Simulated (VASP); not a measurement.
Computed with PBEsol GGA, VASP's PBE PAW potentials (set 64) (plane waves; VASP).

VASP input:

### KPOINTS
```
k-points along high-symmetry lines
8
Line-mode
Reciprocal
  0.000000   0.000000   0.000000 ! GAMMA
 -0.500000  -0.500000   0.000000 ! Y

 -0.500000  -0.500000   0.000000 ! Y
 -0.625000  -0.375000   0.000000 ! C_0

 -0.375000   0.375000   0.000000 ! SIGMA_0
  0.000000   0.000000   0.000000 ! GAMMA

  0.000000   0.000000   0.000000 ! GAMMA
  0.500000   0.500000   0.500000 ! Z

  0.500000   0.500000   0.500000 ! Z
  0.125000   0.875000   0.500000 ! A_0

 -0.125000   0.125000   0.500000 ! E_0
  0.000000   0.000000   0.500000 ! T

  0.000000   0.000000   0.500000 ! T
 -0.500000  -0.500000   0.000000 ! Y

  0.000000   0.000000   0.000000 ! GAMMA
 -0.500000   0.000000   0.000000 ! S

 -0.500000   0.000000   0.000000 ! S
  0.000000   0.500000   0.500000 ! R

  0.000000   0.500000   0.500000 ! R
  0.500000   0.500000   0.500000 ! Z

  0.500000   0.500000   0.500000 ! Z
  0.000000   0.000000   0.500000 ! T
```

### INCAR
```
# general
SYSTEM  = Hg3MgTe4
PREC    = Accurate
ENCUT   = 400
LREAL   = .FALSE.   # projection in real space or not
LASPH   = .TRUE.   # aspherical one-centre terms
ICHARG  = 11

# electronic loop
EDIFF   = 1E-7   # SCF stop (eV)
NELM    = 100
ALGO    = Normal   # blocked Davidson
LMAXMIX = 6   # l cut-off of mixed one-centre charges

# smearing
ISMEAR  = 0   # Gaussian
SIGMA   = 0.05   # width (eV)

# functional
GGA     = PS

# output
LWAVE   = .FALSE.
LCHARG  = .FALSE.
LORBIT  = 11   # lm-projected
```

POSCAR:
```
Hg3MgTe4
13.0007340
  0.0002865485   0.4999999902   0.4995239043
  0.4999999902   0.0002865485   0.4995239043
  0.2501432693   0.2501432693   0.0000000000
Mg Te Hg
1 4 3
Cartesian
  0.2501432693   0.2501432693   0.0008323460
  0.1250716347   0.1250716347   0.1226003995
  0.3759032758   0.1243832629   0.3755241596
  0.1243832629   0.3759032758   0.3755241596
  0.3752149040   0.3752149040   0.6243992311
  0.2497878610   0.0003554083   0.2497516117
  0.0003554083   0.2497878610   0.2497516117
  0.2501432693   0.2501432693   0.4992360023
```

POTCAR, in this order: Mg Te Hg (PBE.64 set). Program: vasp_std. Read from the step before: CHGCAR.

What VASP printed:

**OUTCAR**
```
 ion  position               nearest neighbor table
   1  0.001  0.001  0.998-   2 2.79   2 2.79   4 2.80   3 2.80
   2  0.123  0.123  0.255-   1 2.79   1 2.79   6 2.83   7 2.83
   3  0.124  0.628  0.248-   1 2.80   8 2.82   6 2.82   6 2.82
   4  0.628  0.124  0.248-   1 2.80   8 2.82   7 2.82   7 2.82
   5  0.625  0.625  0.250-   6 2.82   7 2.82   8 2.82   8 2.82
   6  0.000  0.500  0.000-   5 2.82   3 2.82   3 2.82   2 2.83
   7  0.500  0.000  0.000-   5 2.82   4 2.82   4 2.82   2 2.83
   8  0.500  0.500  0.001-   3 2.82   4 2.82   5 2.82   5 2.82
  LATTYP: Found a base centered orthorhombic cell.
 ALAT       =     9.1876385646
 B/A-ratio  =     1.4136771622
 C/A-ratio  =     0.5005734256
 Subroutine PRICEL returns:
 Original cell was already a primitive cell.
 Subroutine GETGRP returns: Found  4 space group operations
The static configuration has the point symmetry C_2v.
The dynamic configuration has the point symmetry C_2v.
 Subroutine INISYM returns: Found  4 space group operations
   k-points           NKPTS =     88   k-points in BZ     NKDIM =     88   number of bands    NBANDS=     37
   number of dos      NEDOS =    301   number of ions     NIONS =      8
   total plane-waves  NPLWV = 108000
   dimension x,y,z NGX =    60 NGY =   60 NGZ =   30
   dimension x,y,z NGXF=   120 NGYF=  120 NGZF=   60
   ions per type =               1   4   3
   PREC   = accura    normal or accurate (medium, high low for compatibility)
   ISTART =      0    job   : 0-new  1-cont  2-samecut
   ICHARG =     11    charge: 1-file 2-atom 10-const
   ISPIN  =      1    spin polarized calculation?
   LNONCOLLINEAR =      F non collinear calculations
   LSORBIT =      F    spin-orbit coupling
   INIWAV =      1    electr: 0-lowe 1-rand  2-diag
   ENCUT  =  400.0 eV  29.40 Ry    5.42 a.u.  14.98 14.98  7.50*2*pi/ulx,y,z
   NELM   =    100;   NELMIN=  2; NELMDL= -5     # of ELM steps
   EDIFF  = 0.1E-06   stopping-criterion for ELM
   LREAL  =      F    real-space projection
   NLSPLINE    = F    spline interpolate recip. space projectors
   LMAXMIX     =    6 max onsite mixed and CHGCAR
   VOSKOWN=      0    Vosko Wilk Nusair interpolation
   EDIFFG = 0.1E-05   stopping-criterion for IOM
   NSW    =      0    number of steps for IOM
   NBLOCK =      1;   KBLOCK =      1    inner block; outer block
   IBRION =     -1    ionic relax: 0-MD 1-quasi-New 2-CG
   NFREE  =      0    steps in history (QN), initial steepest desc. (CG)
   ISIF   =      2    stress and relaxation
   ISYM   =      2    0-nonsym 1-usesym 2-fastsym
   TEIN   =    0.0    initial temperature
   TEBEG  =    0.0;   TEEND  =   0.0 temperature during run
   SMASS  =  -3.00    Nose mass-parameter (am)
   PSTRESS=    0.0 pullay stress
   NELECT =      62.0000    total number of electrons
   EFERMI =   0.00;   METHOD = LEGACY
   ISMEAR =     0;   SIGMA  =   0.05  broadening in eV -4-tet -1-fermi 0-gaus
   IALGO  =     38    algorithm
   LDIAG  =      T    sub-space diagonalisation (order eigenvalues)
   IMIX   =      4    mixing-type and parameters
     AMIX     =   0.40;   BMIX     =  1.00
     AMIX_MAG =   1.60;   BMIX_MAG =  1.00
     AMIN     =   0.10
   GGA     = PS    functional components
   VOSKOWN =     0    Vosko Wilk Nusair interpolation
   LHFCALC =     F    Hartree Fock is set to
   LHFONE  =     F    Hartree Fock one center treatment
   AEXX    =    0.0000 exact exchange contribution
   IVDW    =     0    specifies the selected vdW correction
   LEPSILON=     F    determine dielectric tensor
   LRPA    =     F    only Hartree local field effects (RPA)
  energy-cutoff  :      400.00
  volume of cell :      274.41
      direct lattice vectors                 reciprocal lattice vectors
     0.003725340  6.500366873  6.494177407    -0.076962843  0.076962843  0.076992045
     6.500366873  0.003725340  6.494177407     0.076962843 -0.076962843  0.076992045
     3.252046107  3.252046107  0.000000000     0.153749358  0.153749358 -0.153984090
 k-point     1 :   0.0000 0.0000 0.0000  plane waves:    4925
 k-point     2 :  -0.0714-0.0714 0.0000  plane waves:    4953
...
```

OSZICAR:
```
       N       E                     dE             d eps       ncg     rms          rms(c)
DAV:   1     0.346217135328E+03    0.34622E+03   -0.22749E+04  6560   0.115E+03
DAV:   2     0.316854426180E+01   -0.34305E+03   -0.33278E+03  7486   0.274E+02
DAV:   3    -0.185678384545E+02   -0.21736E+02   -0.21431E+02  7770   0.678E+01
DAV:   4    -0.189627513476E+02   -0.39491E+00   -0.39398E+00  7928   0.847E+00
DAV:   5    -0.189683335823E+02   -0.55822E-02   -0.55815E-02  7918   0.108E+00
DAV:   6    -0.189684554421E+02   -0.12186E-03   -0.12186E-03  8043   0.138E-01
DAV:   7    -0.189684589546E+02   -0.35125E-05   -0.35125E-05  7919   0.209E-02
DAV:   8    -0.189684590552E+02   -0.10065E-06   -0.10058E-06  6842   0.330E-03
DAV:   9    -0.189684590602E+02   -0.49913E-08   -0.47823E-08  5149   0.735E-04
   1 F= -.18968459E+02 E0= -.18966552E+02  d E =-.381362E-02
```

**OUTCAR**
```
 val. band max:        2.5485986052   @ k =   0.0000   0.0000   0.0000

 cond. band min:       2.7513935942   @ k =  -0.0714   0.0000   0.0000



 k-point     1 :       0.0000    0.0000    0.0000
  band No.  band energies     occupation
      1      -9.0034      2.00000
      2      -8.4398      2.00000
      3      -8.4206      2.00000
      4      -8.1530      2.00000
      5      -4.4420      2.00000
      6      -4.4272      2.00000
      7      -4.4186      2.00000
      8      -4.3317      2.00000
      9      -4.2599      2.00000
     10      -4.2244      2.00000
     11      -4.2237      2.00000
     12      -4.0034      2.00000
     13      -3.9752      2.00000
     14      -3.9700      2.00000
     15      -3.9657      2.00000
     16      -3.9207      2.00000
     17      -3.8834      2.00000
     18      -3.8590      2.00000
     19      -3.5999      2.00000
     20      -2.6588      2.00000
     21      -2.6490      2.00000
     22      -1.7807      2.00000
     23       0.5107      2.00000
     24       0.5283      2.00000
     25       1.5033      2.00000
     26       1.5452      2.00000
     27       1.7151      2.00000
     28       1.7759      2.00000
     29       2.2889      2.00000
     30       2.4988      1.85982
     31       2.5144      1.69942
     32       2.5486      1.05317
     33       3.3638      0.00000
     34       3.9281      0.00000
     35       5.0317      0.00000
     36       5.1923      0.00000
     37       7.0038      0.00000

 k-point     2 :      -0.0714   -0.0714    0.0000
  band No.  band energies     occupation
      1      -8.9954      2.00000
      2      -8.4422      2.00000
      3      -8.4212      2.00000
      4      -8.1611      2.00000
      5      -4.4393      2.00000
      6      -4.4263      2.00000
      7      -4.4164      2.00000
      8      -4.3307      2.00000
      9      -4.2613      2.00000
     10      -4.2263      2.00000
     11      -4.2258      2.00000
     12      -4.0054      2.00000
...
```

The density is held fixed in this step, so its total energy and stress have no physical meaning. The printed band edges don't bound a gap: 62 electrons would fill 31 bands, but band 32 is partly filled at Γ. There bands 31 and 32 (2.5144 and 2.5486 eV) lie closer together than the smearing width of 0.05 eV, so the partial filling doesn't prove a metal: the gap is zero or tiny. Unless said otherwise, spin-orbit coupling is left out, though it shifts the bands of the heavy elements here.

The structure was generated: Hg3MgTe4 was put into an ordered model structure (Amm2), which need not be its known phase. It was relaxed first.
